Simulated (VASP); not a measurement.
# NbTe2 in VASP: notebook

Runs on NbTe2. Level: PBE+D3(BJ). Tasks: single point.

Everything below comes from runs of VASP 6.6.1. Logs are shortened: lines on timing, memory, paths and dates and some standing lists are left out, and cuts for length are marked.

### 1 Starting point

The cell holds a slab with vacuum, 3 atoms: a = 3.630 Å, b = 3.630 Å, c = 32.000 Å, α = 90.00°, β = 90.00°, γ = 120.00°.

The cell was built by a generator and needn't be a form met in nature.

### 2 Single point, PBE+D3(BJ)

Contents of INCAR:

```
PREC     = Accurate       # precision mode
ENCUT    = 520            # plane-wave cutoff, eV
EDIFF    = 1E-6           # SCF threshold, eV
ISMEAR   = 0              # smearing method
SIGMA    = 0.1            # smearing width, eV
LREAL    = F              # projectors in reciprocal space
LASPH    = T              # aspherical terms in the spheres
NELM     = 100            # most SCF steps
ALGO     = Fast           # electronic algorithm
ISIF     = 2              # what is computed and relaxed
LWAVE    = F              # write WAVECAR
LCHARG   = F              # write CHGCAR
LDIPOL   = T            
IDIPOL   = 3            
DIPOL    = 0.5 0.5 0.500
GGA      = PE             # functional
IVDW     = 12             # dispersion correction
NBANDS   = 20             # bands
```

Contents of KPOINTS:

```
Automatic mesh
0
Gamma
  15 15 1
```

Contents of POSCAR:

```
NbTe2
1.0
    3.6300251173      0.0000000000      0.0000000000
   -1.8150125587      3.1436939680      0.0000000000
    0.0000000000      0.0000000000     32.0000000000
Nb Te
1 2
Direct
    0.0000000000      0.0000000000      0.5000000000
    0.3333333333      0.6666666667      0.5580353282
    0.3333333333      0.6666666667      0.4419646718
```

Potentials or basis: VASP PAW PBE potentials, release 64 (Nb_sv, Te).

Launch:

```bash
$ cat potpaw_PBE.64/Nb_sv/POTCAR potpaw_PBE.64/Te/POTCAR > POTCAR
$ mpirun -np 1 vasp_std > vasp.out
```

OUTCAR:

```text
PREC = Accurate
   ENCUT = 520
   EDIFF = 1E-6
   ISMEAR = 0
   LREAL = F
   LASPH = T
   NELM = 100
   ISIF = 2
   GGA = PE
   IVDW = 12
 IVDW          = 12

 ion  position               nearest neighbor table
   1  0.000  0.000  0.500-   2 2.80   3 2.80   2 2.80   3 2.80   2 2.80   3 2.80
   2  0.333  0.667  0.558-   1 2.80   1 2.80   1 2.80
   3  0.333  0.667  0.442-   1 2.80   1 2.80   1 2.80

  LATTYP: Found a hexagonal cell.
 ALAT       =     3.6300251173
 C/A-ratio  =     8.8153660005

  Lattice vectors:

 A1 = (   3.6300251173,   0.0000000000,   0.0000000000)
 A2 = (  -1.8150125587,   3.1436939680,   0.0000000000)
 A3 = (   0.0000000000,   0.0000000000,  32.0000000000)

Analysis of symmetry for initial positions (statically):
=====================================================================
 Subroutine PRICEL returns:
 Original cell was already a primitive cell.

 Routine SETGRP: Setting up the symmetry group for a
 hexagonal supercell.

 Subroutine GETGRP returns: Found 12 space group operations
 (whereof 12 operations were pure point group operations)
 out of a pool of 24 trial point group operations.

The static configuration has the point symmetry D_3h.

Analysis of symmetry for dynamics (positions and initial velocities):
=====================================================================
 Subroutine PRICEL returns:
 Original cell was already a primitive cell.

 Routine SETGRP: Setting up the symmetry group for a
 hexagonal supercell.

 Subroutine GETGRP returns: Found 12 space group operations
 (whereof 12 operations were pure point group operations)
 out of a pool of 24 trial point group operations.

The dynamic configuration has the point symmetry D_3h.

 Subroutine INISYM returns: Found 12 space group operations
 (whereof 12 operations are pure point group operations),
 and found     1 'primitive' translations

----------------------------------------------------------------------------------------

                                     Primitive cell

  volume of cell :     365.1740

  direct lattice vectors                    reciprocal lattice vectors
     3.630025117  0.000000000  0.000000000     0.275480188  0.159048560  0.000000000
    -1.815012559  3.143693968  0.000000000     0.000000000  0.318097121  0.000000000
[... 93 lines left out ...]
   ISIF   =      2    stress and relaxation
   ISYM   =      2    0-nonsym 1-usesym 2-fastsym
   POTIM  = 0.5000    time-step for ionic-motion
   TEBEG  =    0.0;   TEEND  =   0.0 temperature during run
   PSTRESS=    0.0 pullay stress
   NELECT =      25.0000    total number of electrons
   NUPDOWN=      -1.0000    fix difference up-down
   EMIN   =  10.00;   EMAX   =-10.00  energy-range for DOS
   EFERMI =   0.00;   METHOD = LEGACY
   ISMEAR =     0;   SIGMA  =   0.10  broadening in eV -4-tet -1-fermi 0-gaus
   EFERMI_NEDOS =   21; number of points for ismear=-14 and -15
   IALGO  =     68    algorithm
   IMIX   =      4    mixing-type and parameters
     AMIX     =   0.40;   BMIX     =  1.00
     AMIX_MAG =   1.60;   BMIX_MAG =  1.00
  volume/ion in A,a.u.               =     121.72       821.44
  Fermi-wavevector in a.u.,A,eV,Ry     =   0.669712  1.265573  6.102409  0.448514
  Thomas-Fermi vector in A             =   1.745010
   LORBIT       =      0    0 simple, 1 ext, 2 COOP (PROOUT), +10 PAW based schemes
   GGA     = PE    functional components
   LHFCALC =     F    Hartree Fock is set to
   AEXX    =    0.0000 exact exchange contribution
   IVDW    =    12    specifies the selected vdW correction
   LEPSILON=     F    determine dielectric tensor
   LRPA    =     F    only Hartree local field effects (RPA)
 non-spin polarized calculation
 RMM-DIIS sequential band-by-band and
 Gauss-broadening in eV      SIGMA  =   0.10
  energy-cutoff  :      520.00
  volume of cell :      365.17
 maximum number of plane-waves:      9860
 NGX is ok and might be reduce to    28
   NGX = 13   NGY = 13   NGZ =119

 dipolmoment           0.000000      0.000000      0.000000 electrons x Angstroem

 number of electron      25.0000002 magnetization

 dipolmoment           0.000000      0.000000     -0.000000 electrons x Angstroem

 Free energy of the ion-electron system (eV)
  ---------------------------------------------------
  ext. energy  EPLUGINS =         0.00000000
  ---------------------------------------------------
  free energy    TOTEN  =       -17.76672861 eV

  energy without entropy =      -17.74564765  energy(sigma->0) =      -17.75618813

 E-fermi :  -2.2483     XC(G=0):  -2.6031

 val. band max:       -2.2485385052   @ k =   0.2000   0.2000   0.0000
 cond. band min:      -2.2372733639   @ k =   0.4667   0.0667   0.0000
 fundamental gap:      0.0112651413
 Fermi energy:        -2.2482915877

 k-point     1 :       0.0000    0.0000    0.0000
  band No.  band energies     occupation
      1     -57.1444      2.00000
      2     -33.1991      2.00000
      3     -33.1754      2.00000
      4     -33.1754      2.00000
      5     -14.3723      2.00000
      6     -13.4966      2.00000
[... 541 lines left out ...]
     19       4.3294      0.00000
     20       4.8383      0.00000

 [... further k-points ...]

------------------------ aborting loop because EDIFF is reached ----------------------------------------

 vacuum level on the upper side and lower side of the slab       (xc-potential included)        -0.007        -0.007

 Edisp (eV)   -1.16753

 E8    (eV) :    -0.5752

  FORCE on cell =-STRESS in cart. coord.  units (eV):
  Direction    XX          YY          ZZ          XY          YZ          ZX
  --------------------------------------------------------------------------------------
  -------------------------------------------------------------------------------------
  Total      -0.05402    -0.05402    -0.03016     0.00000     0.00000     0.00000
  in kB      -0.23701    -0.23701    -0.13232     0.00000     0.00000     0.00000
  external pressure =       -0.20 kB  Pullay stress =        0.00 kB

 VOLUME and BASIS-vectors are now :
 -----------------------------------------------------------------------------
  energy-cutoff  :      520.00
  volume of cell :      365.17
      direct lattice vectors                 reciprocal lattice vectors
     3.630025117  0.000000000  0.000000000     0.275480188  0.159048560  0.000000000
    -1.815012559  3.143693968  0.000000000     0.000000000  0.318097121  0.000000000
     0.000000000  0.000000000 32.000000000     0.000000000  0.000000000  0.031250000

 POSITION                                       TOTAL-FORCE (eV/Angst)
 -----------------------------------------------------------------------------------
      0.00000      0.00000     16.00000        -0.000000      0.000000     -0.000000
     -0.00000      2.09580     17.85713         0.000000     -0.000000     -0.003392
     -0.00000      2.09580     14.14287         0.000000      0.000000      0.003392
 -----------------------------------------------------------------------------------
    total drift:                                0.000000     -0.000000     -0.000000

  FREE ENERGIE OF THE ION-ELECTRON SYSTEM (eV)
  ---------------------------------------------------
  free  energy   TOTEN  =       -18.9342579620 eV

  energy  without entropy=      -18.9131769965  energy(sigma->0) =      -18.92371748

 vacuum level on the upper side and lower side of the slab         2.718         2.718
```

stdout:

```text
POSCAR found type information on POSCAR NbTe
 POSCAR found :  2 types and       3 ions
 scaLAPACK will be used
 LDA part: xc-table for (Slater+PW92), standard interpolation
 POSCAR, INCAR and KPOINTS ok, starting setup
 FFT: planning ... GRIDC
 FFT: planning ... GRID_SOFT
 FFT: planning ... GRID
 WAVECAR not read
 entering main loop
WARNING in EDDRMM: call to ZHEGV failed, returncode =   8  4     14
WARNING in EDDRMM: call to ZHEGV failed, returncode =   6  3     10
WARNING in EDDRMM: call to ZHEGV failed, returncode =   6  3     14
WARNING in EDDRMM: call to ZHEGV failed, returncode =   6  3      7
```

Wall time 7.5 min (1 thread of Intel Xeon Platinum 8488C (Sapphire Rapids), shared host); peak memory 0.57 GiB.

Results:

```
Free energy                : -18.9343 eV
Largest force              : 0.003 eV/Å
Band gap on the k mesh     : none (metal or under the smearing width)
Dispersion energy per atom : -0.389 eV
```

Forces on the atoms (eV/Å):
```
Nb   0.000  0.000  0.000
Te   0.000  0.000 -0.003
Te   0.000  0.000  0.003
```

The run has no spin-orbit coupling, so splittings on Te are missing.

### 3 Single point, PBE+D3(BJ)

Contents of INCAR:

```
PREC = Accurate
ENCUT = 520
EDIFF = 1E-7
ISMEAR = 0
SIGMA = 0.1
LREAL = F
LASPH = T
NELM = 100
ALGO = Fast
ISIF = 2
LWAVE = F
LCHARG = F
LDIPOL = T
IDIPOL = 3
DIPOL = 0.5 0.5 0.500
GGA = PE
IVDW = 12
NBANDS = 20
```

Contents of KPOINTS:

```
regular mesh
0
Gamma
  15 15 1
```

Contents of POSCAR:

```
NbTe2
1.0
    3.6316044952      0.0000000000      0.0000000000
   -1.8158022476      3.1450617493      0.0000000000
    0.0000000000      0.0000000000     32.0000000000
Nb Te
1 2
Direct
    0.0000000000      0.0000000000      0.5000000000
    0.3333333333      0.6666666667      0.5580234364
    0.3333333333      0.6666666667      0.4419765636
```

Potentials or basis: VASP PAW PBE potentials, release 64 (Nb_sv, Te).

Launch:

```bash
$ cat potpaw_PBE.64/Nb_sv/POTCAR potpaw_PBE.64/Te/POTCAR > POTCAR
$ mpirun -np 1 vasp_std > vasp.out
```

It took 7.3 min on 1 thread of Intel Xeon Platinum 8488C (Sapphire Rapids), shared host; peak memory 0.56 GiB.

It converged, with:

```
Free energy                : -18.9342 eV
Largest force              : 0.007 eV/Å
Band gap on the k mesh     : none (metal or under the smearing width)
Dispersion energy per atom : -0.389 eV
```

Forces in eV/Å, atoms in the order of the input:
```
Nb   0.000  0.000  0.000
Te   0.000  0.000 -0.007
Te   0.000  0.000  0.007
```

Levels at points of the mesh, in eV from the Fermi level:
| k point | band 8 | band 9 | band 10 | band 11 | band 12 | band 13 | band 14 | band 15 | band 16 | band 17 |
| --- | --- | --- | --- | --- | --- | --- | --- | --- | --- | --- |
| (0.00, 0.00, 0.00) | -1.54 | -1.22 | -1.22 | -0.35 | -0.35 | 0.14 | 3.10 | 3.10 | 3.35 | 3.35 |

The run has no spin-orbit coupling, so splittings on Te are missing.

### 4 Single point, PBE+D3(BJ) (the clean substrate in the cell of the map)

Contents of INCAR:

```
SYSTEM = NbTe2
PREC = Accurate ; ENCUT = 520
EDIFF = 1E-6 ; ISMEAR = 0
SIGMA = 0.1 ; LREAL = .False.
LASPH = .True. ; NELM = 100
ALGO = Normal ; ISIF = 2
LWAVE = .False. ; LCHARG = .False.
LDIPOL = .True. ; IDIPOL = 3
DIPOL = 0.5 0.5 0.288 ; GGA = PE
IVDW = 12 ; NBANDS = 20
```

Contents of KPOINTS:

```
regular mesh
0
Gamma
  9 9 1
  0 0 0
```

Contents of POSCAR:

```
NbTe2
1.0
    3.6300251173      0.0000000000      0.0000000000
   -1.8150125587      3.1436939680      0.0000000000
    0.0000000000      0.0000000000     20.3142610030
Nb Te
1 2
Direct
    0.0000000000      0.0000000000      0.2883260435
    0.3333333333      0.6666666667      0.3797460809
    0.3333333333      0.6666666667      0.1969060061
```

Launch:

```bash
$ cat potpaw_PBE.64/Nb_sv/POTCAR potpaw_PBE.64/Te/POTCAR > POTCAR
$ mpirun -np 1 vasp_std > vasp.out
```

It took 95 s on 1 thread of Intel Xeon Platinum 8488C (Sapphire Rapids), shared host; peak memory 0.36 GiB.

The run converged. Its results:

- Free energy: -18.9372 eV
- Band gap on the k mesh: none (metal or under the smearing width)
- Dispersion energy per atom: -0.390 eV

Forces in eV/Å, atoms in the order of the input:
```
Nb   0.000  0.000  0.000
Te   0.000  0.000  0.003
Te   0.000  0.000 -0.003
```

Levels at points of the mesh, in eV from the Fermi level:
| k point | band 10 | band 11 | band 12 | band 13 | band 14 | band 15 |
| --- | --- | --- | --- | --- | --- | --- |
| (0.00, 0.00, 0.00) | -1.21 | -0.34 | -0.34 | 0.13 | 3.10 | 3.10 |

The run has no spin-orbit coupling, so splittings on Te are missing.

### 5 The runs side by side

| cell | k mesh | gap on the mesh (eV) |
| --- | --- | --- |
| P-6m2, 121.72 Å³/atom | 15 × 15 × 1 | none |
| P-6m2, 121.83 Å³/atom | 15 × 15 × 1 | none |
| the clean substrate in the cell of the map | 9 × 9 × 1 | none |

Alike in all rows: task single point; level PBE+D3(BJ); potentials or basis VASP PAW PBE potentials, release 64 (Nb_sv, Te); no spin polarisation; cutoff (eV) 520; smearing gaussian 0.1 eV.

Total energies depend on the potentials used, so only differences within one code and one set of settings carry meaning.
